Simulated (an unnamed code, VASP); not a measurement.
## Cross-check of SiTe2 between VASP and the unnamed code

One calculation is typed for both programs; each brings its own data sets. How far apart do they land? Of the first pair: The structure shown is the start of the unnamed-code relaxation below; VASP solves that cell, so the two are compared at the walk's first step.

Method: plane waves, with VASP 6.6.1 beside it; PBEsol, in the unnamed code.

## Step 1: Set-up

The cell holds 3 atoms: 1 Si and 2 Te. Its edges and angles: a = 3.680 Å, b = 3.680 Å, c = 31.000 Å, α = 90.0°, β = 90.0°, γ = 120.0°. Vacuum lies along c. The height across the vacuum is the one that the program set for its solve, not the one typed.

## Step 2: unnamed code: relaxation, PBEsol

The unnamed code runs on its default PAW (the set named soft_2) files.

The two programs are compared at the cell with which this relaxation starts, whose forces are those of its first step.

input.yaml reads:

```yaml
crystal:
  lattice:
    - [3.68, 0.0, 0.0]
    - [-1.84, 3.18697, 0.0]
    - [0.0, 0.0, 20.0]
  atoms:
    - { symbol: Si, position: [0.333333, 0.666667, 0.5] }
    - { symbol: Te, position: [0.666667, 0.333333, 0.59] }
    - { symbol: Te, position: [0.666667, 0.333333, 0.41] }
  periodic: [true, true, false]
kpoints:
  mp_grid: { grid: [15, 15, 1] }
hamiltonian:
  xc: pbesol
scf:
  occupations: { method: gaussian, width: 0.1 }
output:
  forces: true
  stress: true
  eigenvalues: true
  write_density: true
  write_potential: true
  elf: true
  volumetric_format: npy
relax:
  adjacent_minimum: "off"
  f_tol: 0.005
  max_steps: 80
  cell: { stress_2d_tol: 0.02 }
```

On the command line:

```console
$ dft run input.yaml --threads 4 --pin off --max-ram 14336MiB --backend cpu --events-out ev --progress --plain --runs-dir out
```

Numbers of over 12 decimals in the logs are rounded to 6 here.

Output:

```text
Warning: crystal.periodic: the lattice vector that does not repeat stood 0.000° off the slab's normal, 20.000 Å along it as the deck builds it. The run solves the slab on a vector along the normal, 31.000 Å long, with every atom where it was (on the deck's vector they left 16.40 Å outside them, and the widest stretch free of ions among them is 1.80 Å). A fractional position that the run reports is one of the run's ce [...]
Warning: the atoms were moved onto the symmetric positions of the space group found under crystal.symmetry.tolerance 1.0e-5 (fractional; no operation is sought that the atoms, as they stand in a round, miss by more than twice it, and no atom is moved by as much as it), and the run uses the moved positions. Before a round's move an operation carried an atom to 4.91e-6 Å from where it should land, the largest such dist [...]
[...]
Crystal: 3 atoms, lattice volume = 329.391 Å³
Basis set: ecut = 420 eV, 6409 PW (Γ), exchange–correlation on 50×50×432 points (8 copies of the dense FFT grid, shifted against one another)
iter 1 solved again at ethr=7.97e-7 eV; its pass at ethr=3.10e-3 eV (dr2=2.87e-4 eV) is discarded
SCF iter   1: F=—  HF=-14423.722678 eV  |F-HF|=—  |Δ(HF+E_count)|=         —  Δρ=2.78e-4  dr2=3.16e-4  ethr=7.97e-7  ⟨swp⟩=4.5  Hψ=4557  notcnv=0
preconditioner: auto → LDOS  [metal: Δε(μ)=0.060 eV  Ē_g=8.146 eV  σ=0.100 eV  W_gap=0.33  n_scr=18 (ndim 8)  ℏωp=8.2 eV  f_vac=0.736  D(μ)=1.94/eV (n_scr^D=10)  β→1.0]
SCF iter   2: F=—  HF=-14423.722629 eV  |F-HF|=—  |Δ(HF+E_count)|=   4.91e-5  Δρ=1.55e-4  dr2=2.19e-4  ethr=7.97e-7  ⟨swp⟩=2.9  Hψ=1238  notcnv=0
SCF iter   3: F=—  HF=-14423.722593 eV  |F-HF|=—  |Δ(HF+E_count)|=   3.59e-5  Δρ=5.51e-5  dr2=1.49e-5  ethr=6.08e-7  ⟨swp⟩=3.3  Hψ=1281  notcnv=0
SCF iter   4: F=—  HF=-14423.722630 eV  |F-HF|=—  |Δ(HF+E_count)|=   3.68e-5  Δρ=8.64e-6  dr2=3.15e-7  ethr=4.13e-8  ⟨swp⟩=3.0  Hψ=1239  notcnv=0
SCF iter   5: F=-14423.722631 eV  HF=-14423.722630 eV  |F-HF|=7.35e-8  |Δ(HF+E_count)|=   2.25e-7  Δρ=2.26e-6  dr2=1.86e-8  ethr=5.96e-10  ⟨swp⟩=19.9  Hψ=6572  notcnv=0
SCF 4 converged in 5 iterations: F = -14423.722631 eV  dr2 = 1.86e-8
  greatest PAW one-centre occupation: 0.998 electrons in one spin orbital (limit 2), on the Te atom at site 2 (counted from 0), in its partial waves of l = 2
relax step   4: F+E_penalty+E_count = -14423.72263057 eV  Δ(F+E_penalty+E_count) = -4.312e-4 eV  max|allowed force component| = 2.424e-2 eV/Å  Δτ_max = 0.0155 Å  P = -0.005 N/m  Ω = 329.391 Å³  energy of the carried Pulay correction = +1.432e-3 eV  fix = [c, alpha, beta]  reactions: c -0.000 N/m  (5 SCF iters, dr2 threshold 2.15e-7 eV, accepted)
[...]
relax step   5: F+E_penalty+E_count = -14423.72277561 eV  Δ(F+E_penalty+E_count) = -1.450e-4 eV  max|allowed force component| = 4.696e-3 eV/Å  Δτ_max = 0.0042 Å  P = -0.013 N/m  Ω = 329.030 Å³  energy of the carried Pulay correction = +1.447e-3 eV  fix = [c, alpha, beta]  reactions: c -0.000 N/m  (5 SCF iters, dr2 threshold 3.67e-8 eV, accepted)
[...]
relax step   6: F+E_penalty+E_count = -14423.72157692 eV  Δ(F+E_penalty+E_count) = +1.199e-3 eV  max|allowed force component| = 4.892e-3 eV/Å  Δτ_max = 0.0000 Å  P = -0.020 N/m  Ω = 329.030 Å³  fix = [c, alpha, beta]  reactions: c -0.000 N/m  stress off target by 1.99e-2 N/m on what of the cell is left free  SCF on the basis re-selected at this cell (its energy is not comparable with the rows above)  (6 SCF iters)
basis re-selected at this cell: Δ(F+E_penalty+E_count) = +1.199e-3 eV, ΔP = -0.007 N/m vs the last step (what re-selecting the basis moved, of the pressure what is left beyond the Pulay correction that the steps carried, after the strain that the cell walked since its last selection, with what the two solves' SCF thresholds leave and, on support functions, any second-order correction that the steps lacked; it is no measure of the basis error at this ecutwfc). The dense FFT grid was sized anew with the basis: this SCF ran on 24×24×216 points, the steps before it on 25×25×216, so part of this shift can come from that change (see relax.cell in the input reference). [rest of the remark cut]
SCF converged after 6 iterations
Free energy (F): -14423.721577 eV
Harris-Foulkes:  -14423.721577 eV  (|F-HF|=8.73e-11)
Internal energy: -14423.712460 eV  (E = F + TS)
E sigma→0 (E₀):  -14423.717018 eV
Entropy (-TS):   -0.009117 eV (-3.039 meV/atom)
Fermi energy:    -4.723915 eV
--- Per-component energies (eV) ---
  E_band       = -991.617982
  E_kinetic    = 401.901168
  E_local      = -64345.785750  (includes V_loc(G=0)·N_el)
  E_nonlocal   = -590.082458
  E_hartree    = 32280.090041
  E_xc         = -301.892880
  E_vxc        = -255.651283  (∫ρ·V_xc dr)
  E_paw        = -9667.553043  (= ΣΔE_a)
  E_vpaw       = -762.179231  (= ΣTr[D̂ρ^β])
  E_aug_tail   = -0.000378  (compensation charges beyond the density's cutoff)
  E_ewald      = 27798.829650
  E_core_change = 0.781191  (= ΣΔE_core)
  E_smearing   = -0.009117  (= −TS)
  E_closure    = -0.000000  (closes the sum)
  Σ components = -14423.721577   (vs F -14423.721577, Δ=0.00e0)
--- Forces (eV/Å), atoms counted from 1 ---
  atom   1  Si    -0.00000000     0.00000000    -0.00000000
  atom   2  Te     0.00000000    -0.00000000     0.00489215
  atom   3  Te     0.00000000    -0.00000000    -0.00489215
  max |Σ_I F_I| component: 2.92e-16 eV/Å
--- 2D stress c σ (N/m, compression-positive) ---
       -0.019948      -0.000000       0.000000
       -0.000000      -0.019948       0.000000
        0.000000       0.000000      -0.000000
  P = ½ c Tr σ = -0.0199 N/m
--- Band table (eV; the first three rows and the last of 27) ---
  k-point 0: bands = ["-41.5717", "-41.5717", "-41.5716", "-41.5716", "-41.5070", "-41.5070", "-41.5060", "-41.5060", "-41.5029", "-41.4986", "-18.4219", "-17.2559", "-12.1095", "-8.1101", "-4.0057", "-4.0057", "-3.5482", "-2.8422", "-2.8422", "-1.0013", "-1.0013", "-0.7270"]
  k-point 1: bands = ["-41.5717", "-41.5716", "-41.5707", "-41.5706", "-41.5074", "-41.5071", "-41.5063", "-41.5061", "-41.5024", "-41.4981", "-18.3572", "-17.1953", "-12.0569", "-8.0530", "-4.8147", "-4.1931", "-3.4137", "-3.2445", "-2.9702", "-1.2440 (-1.2440°)", "-0.8345", "-0.6047"]
  k-point 2: bands = ["-41.5717", "-41.5716", "-41.5680", "-41.5679", "-41.5085", "-41.5074", "-41.5074", "-41.5063", "-41.5010", "-41.4966", "-18.1644", "-17.0157", "-11.9059", "-7.8892", "-6.1055", "-4.6235", "-4.6113", "-3.2970", "-3.1011", "-1.7752", "-0.5152", "-0.3769"]
  k-point 26: bands = ["-41.5600", "-41.5599", "-41.5591", "-41.5590", "-41.5134", "-41.5130", "-41.5120", "-41.5118", "-41.4899", "-41.4856", "-15.4356", "-14.7556", "-12.3376", "-9.7740", "-9.4583", "-8.2760", "-8.2630", "-5.3944", "-5.2756", "-4.0314", "-1.2539", "0.5857"]
  ° read free of the cell's end (the report's vacuum.weakly_bound_levels)
--- Relaxed structure (5 steps of the walk, 5 accepted, 1 SCFs on fresh bases) ---
  F+E_penalty+E_count = -14423.72157692 eV   max|allowed force component| = 4.892e-3 eV/Å   (the final SCF, on the basis selected at the relaxed cell)
  cell:  # Å, volume = 329.0296 Å³
    - [3.500832, 0, 0]
    - [-1.750416, 3.031810, 0]
    - [0, 0, 31.0]
  atoms:
    - { symbol: Si, position: [0.333333, 0.666667, 0.322581] }
    - { symbol: Te, position: [0.666667, 0.333333, 0.384125] }
    - { symbol: Te, position: [0.666667, 0.333333, 0.261036] }
```

Wall time 21 s (4 threads of Intel Xeon 6975P-C (Granite Rapids), shared host); peak memory 0.8 GiB.

Reading the cycles: dr2 is the Hartree energy of the density residual (eV), the measure of convergence; HF is the Harris–Foulkes estimate of the energy, which meets the free energy F at convergence.

## Step 3: VASP: single point, PBEsol, start cell, pair 1

The same cell, functional, mesh and smearing now go to VASP, with its own data sets.

Lines of VASP's logs that name or quote its potential files are left out.

INCAR reads:

```
SYSTEM = SiTe2
PREC = Accurate
ENCUT = 400
EDIFF = 1E-06
NELM = 120
ISMEAR = 0
SIGMA = 0.1
LREAL = .FALSE.
ALGO = Normal
GGA = PS
NBANDS = 14
LORBIT = 11
LWAVE = .FALSE.
LCHARG = .FALSE.
ISIF = 2
LDIPOL = .TRUE.
IDIPOL = 3
DIPOL = 0.5 0.5 0.323
LVHAR = .TRUE.
LASPH = .TRUE.
GGA_COMPAT = .FALSE.
NELMDL = -8
KPAR = 2
```

POSCAR reads:

```
SiTe2
1.0
    3.6799980000      0.0000000000      0.0000000000
   -1.8399990000      3.1869720000      0.0000000000
    0.0000000000      0.0000000000     31.0000000000
Si Te
1 2
Direct
    0.3333333333      0.6666666667      0.3225806452
    0.6666666667      0.3333333333      0.3806451613
    0.6666666667      0.3333333333      0.2645161290
```

KPOINTS reads:

```
Automatic mesh
0
Gamma
15 15 1
0 0 0
```

Potentials, in the order of the species: Si and Te (PBE family, release 64).

On the command line:

```console
$ mpirun -np 2 vasp_std
```

Output:

```text
[banner, memory and clock lines left out]
running    2 mpi-ranks, on    1 nodes
 distrk:  each k-point on    1 cores,    2 groups
 distr:  one band on    1 cores,    1 groups

 POSCAR found type information on POSCAR SiTe
 POSCAR found :  2 types and       3 ions
|                                                                             |
|               ----> ADVICE to this user running VASP <----                  |
|                                                                             |
|     You enforced a specific xc type in the INCAR file but a different       |
|     [... a line on the potential file left out ...]
|     I HOPE YOU KNOW WHAT YOU ARE DOING!                                     |
|                                                                             |

 LDA part: xc-table for (Slater+PW92), standard interpolation
 POSCAR, INCAR and KPOINTS ok, starting setup
 FFT: planning ... GRIDC
 FFT: planning ... GRID_SOFT
 FFT: planning ... GRID
 WAVECAR not read
 entering main loop
       N       E                     dE             d eps       ncg     rms          rms(c)
DAV:   1     0.945786573209E+02    0.94579E+02   -0.38056E+03   756   0.613E+02
DAV:   2    -0.295634395275E+01   -0.97535E+02   -0.90246E+02  1252   0.118E+02
DAV:   3    -0.117000158717E+02   -0.87437E+01   -0.86033E+01   972   0.439E+01
DAV:   4    -0.119568537042E+02   -0.25684E+00   -0.25618E+00  1056   0.940E+00
DAV:   5    -0.119648755410E+02   -0.80218E-02   -0.80215E-02  1200   0.178E+00
DAV:   6    -0.119649655155E+02   -0.89974E-04   -0.89974E-04  1092   0.151E-01
DAV:   7    -0.119649694587E+02   -0.39432E-05   -0.39433E-05  1236   0.297E-02
DAV:   8    -0.119649695342E+02   -0.75496E-07   -0.75518E-07   850   0.322E-03    0.859E+00
DAV:   9    -0.118924482650E+02    0.72521E-01   -0.62009E-02   942   0.167E+00    0.478E+00
DAV:  10    -0.118709929963E+02    0.21455E-01   -0.57086E-02   990   0.135E+00    0.416E-01
DAV:  11    -0.118709403591E+02    0.52637E-04   -0.62758E-03   944   0.473E-01    0.311E-01
DAV:  12    -0.118708762988E+02    0.64060E-04   -0.42494E-04  1232   0.127E-01    0.201E-01
DAV:  13    -0.118706920653E+02    0.18423E-03   -0.46711E-04  1002   0.119E-01    0.104E-01
DAV:  14    -0.118707080880E+02   -0.16023E-04   -0.53947E-05   946   0.443E-02    0.246E-02
DAV:  15    -0.118707121064E+02   -0.40184E-05   -0.59520E-06   984   0.131E-02    0.240E-02
DAV:  16    -0.118707547435E+02   -0.42637E-04   -0.22960E-05   882   0.214E-02    0.884E-03
DAV:  17    -0.118707912635E+02   -0.36520E-04   -0.69206E-06   894   0.109E-02    0.121E-02
DAV:  18    -0.118708415548E+02   -0.50291E-04   -0.62056E-06   870   0.845E-03    0.116E-02
DAV:  19    -0.118708515118E+02   -0.99571E-05   -0.27512E-07   790   0.220E-03    0.459E-03
DAV:  20    -0.118708699659E+02   -0.18454E-04   -0.45960E-07   710   0.249E-03    0.746E-03
DAV:  21    -0.118708750190E+02   -0.50532E-05   -0.20130E-07   748   0.124E-03    0.237E-03
DAV:  22    -0.118708765077E+02   -0.14886E-05   -0.27136E-08   764   0.581E-04    0.604E-04
DAV:  23    -0.118708783716E+02   -0.18639E-05   -0.15902E-08   710   0.411E-04    0.312E-04
DAV:  24    -0.118708789862E+02   -0.61458E-06   -0.10074E-08   734   0.283E-04
   1 F= -.11870879E+02 E0= -.11862346E+02  d E =-.170668E-01
```

From OUTCAR (step 3):

```text
ion  position               nearest neighbor table
   1  0.333  0.667  0.323-   2 2.78   2 2.78   3 2.78   3 2.78   2 2.78   3 2.78
   2  0.667  0.333  0.381-   1 2.78   1 2.78   1 2.78   3 3.60
   3  0.667  0.333  0.265-   1 2.78   1 2.78   1 2.78   2 3.60

  LATTYP: Found a hexagonal cell.
 ALAT       =     3.6799980000
 C/A-ratio  =     8.4239176217

 Subroutine GETGRP returns: Found 12 space group operations
 (whereof  6 operations were pure point group operations)

The static configuration has the point symmetry C_3v.
 The point group associated with its full space group is D_3h.

 Found     27 irreducible k-points:

   k-points           NKPTS =     27   k-points in BZ     NKDIM =     27   number of bands    NBANDS=     14

   dimension x,y,z NGX =    24 NGY =   24 NGZ =  210
   dimension x,y,z NGXF=    48 NGYF=   48 NGZF=  420

   ENCUT  =  400.0 eV  29.40 Ry    5.42 a.u.   6.00  6.00 50.55*2*pi/ulx,y,z

   NELECT =      16.0000    total number of electrons

 k-points in reciprocal lattice and weights: Automatic mesh
   0.00000000  0.00000000  0.00000000       0.004
   0.06666667 -0.00000000  0.00000000       0.027
   0.13333333 -0.00000000  0.00000000       0.027
   0.20000000  0.00000000  0.00000000       0.027
   0.26666667 -0.00000000  0.00000000       0.027
   0.33333333  0.00000000  0.00000000       0.027
   0.40000000  0.00000000  0.00000000       0.027
   0.46666667  0.00000000  0.00000000       0.027
   0.06666667  0.06666667  0.00000000       0.027
[...]
0.33333333  0.26666667  0.00000000       0.053
   0.33333333  0.33333333  0.00000000       0.009

 dipolmoment           0.000000      0.000000      0.000004 electrons x Angstroem

 average (electrostatic) potential at core
       1 -92.2545       2 -96.6569       3 -96.6569

 E-fermi :  -2.5902

 k-point     1 :       0.0000    0.0000    0.0000
  band No.  band energies     occupation
    ...
      2     -14.3772      2.00000
      3      -9.1867      2.00000
      4      -5.0110      2.00000
      5      -2.6826      1.80839
      6      -2.6826      1.80839
      7      -1.3839      0.00000
      8      -1.2506      0.00000
      9      -1.2506      0.00000
     10       0.5347      0.00000
     11       0.5347      0.00000
    ...

 k-point     2 :       0.0667   -0.0000    0.0000
  band No.  band energies     occupation
    ...
      2     -14.3274      2.00000
      3      -9.1524      2.00000
      4      -4.9686      2.00000
      5      -3.3741      2.00000
      6      -2.8302      1.99931
      7      -1.7317      0.00000
      8      -1.3473      0.00000
      9      -0.9870      0.00000
     10       0.4206      0.00000
     11       0.6980      0.00000
    ...

 k-point     3 :       0.1333   -0.0000    0.0000
  band No.  band energies     occupation
    ...
      3      -9.0617      2.00000
      4      -4.8589      2.00000
      5      -4.5087      2.00000
      6      -3.1802      2.00000
      7      -2.7272      1.94723
      8      -1.5990      0.00000
      9      -0.8722      0.00000
     10       0.3433      0.00000
     11       1.0625      0.00000
     12       1.9949      0.00000
    ...

  Total       -1.8159876     -1.8159879      0.7749925     -0.0000000      0.0000000      0.0000000
  in kB       -8.0026891     -8.0026903      3.4152349     -0.0000000      0.0000000      0.0000000
  external PRESSURE =      -4.1967148 kB  Pullay stress =       0.0000000 kB

  energy-cutoff  :      400.00
  volume of cell :      363.57
      direct lattice vectors                 reciprocal lattice vectors
     3.679998000  0.000000000  0.000000000     0.271739278  0.156888733  0.000000000
    -1.839999000  3.186972000  0.000000000     0.000000000  0.313777467  0.000000000
     0.000000000  0.000000000 31.000000000     0.000000000  0.000000000  0.032258065

 POSITION                                       TOTAL-FORCE (eV/Angst)
 -----------------------------------------------------------------------------------
     -0.00000      2.12465     10.00000        -0.000000      0.000000      0.000000
      1.84000      1.06232     11.80000        -0.000000     -0.000000      0.218090
      1.84000      1.06232      8.20000         0.000000     -0.000000     -0.218090
 -----------------------------------------------------------------------------------
    total drift:                               -0.000000      0.000000      0.000032

  FREE ENERGIE OF THE ION-ELECTRON SYSTEM (eV)
  ---------------------------------------------------
  free  energy   TOTEN  =       -11.8708789862 eV

  energy  without entropy=      -11.8538121798  energy(sigma->0) =      -11.86234558

 vacuum level on the upper side and lower side of the slab         2.567         2.567

 total charge
# of ion       s       p       d       tot
------------------------------------------
    1        0.828   0.672   0.000   1.500
    2        1.406   1.876   0.043   3.324
    3        1.406   1.876   0.043   3.324
--------------------------------------------------
tot          3.639   4.424   0.086   8.149

[... 3 further parts left out ...]
```

The run ends at a pressure of -0.42 GPa, with forces up to 0.22 eV/Å.

## Step 4: Differences

Known differences besides the potentials themselves: the unnamed code cuts the interaction across the vacuum, VASP repeats the sheet with a dipole correction (LDIPOL); the data sets hold 36 valence electrons in the unnamed code (on its default PAW (the set named soft_2) files) and 16 in VASP; the unnamed code makes its cores anew for this functional, VASP keeps those of its PBE data sets; the unnamed code takes its cutoff from its data sets, VASP runs at 400 eV. Total energies have different zeros and are not compared.

Forces (eV/Å; atoms numbered as in POSCAR):

```
atom       unnamed x, y, z          VASP x, y, z
 Si1   0.000, 0.000, 0.000   0.000, 0.000, 0.000
 Te2   0.000, 0.000, 0.192   0.000, 0.000, 0.218
 Te3  0.000, 0.000, -0.192  0.000, 0.000, -0.218
```

The forces differ by 12 meV/Å r.m.s., which is 11.8 % of the r.m.s. force of 0.103 eV/Å (both taken over all components). Where the cell holds vacuum, a pressure given here is an average over it and none of the material.

## Step 5: Further runs

Further runs change the set-up of one program: the unnamed code's method, potentials or start, or VASP's data sets, cutoff or form of LDA. The table gives that difference for each run.

```
                                                           run  r.m.s. force difference (meV/Å)
                                                      as above                               12
VASP with the data sets Si_sv_GW and Te and a cutoff of 720 eV                               12
```

## Step 6: unnamed code: relaxation, PBEsol

This run makes the geometry at which the two programs are then compared.

The structure compared here is the end of the unnamed-code relaxation.

This is the run of step 2 again, met here at its other cell.

(Part 1 of 2 ends here.)

[Lines on the potential files, build, host, timing and source positions are cut from VASP's logs without a mark.]

[Logs are printed without paths, hosts, clocks, repeated set-up lines and the standing remarks that a program may print on its own settings, such as how far it seeks lower states.]

[Hosts, paths, dates, database ids (printed as entryN), source tags and the programs' standing remarks are cut or masked in the printed files.]

[VASP runs that did not converge can be left out without a line of their own.]
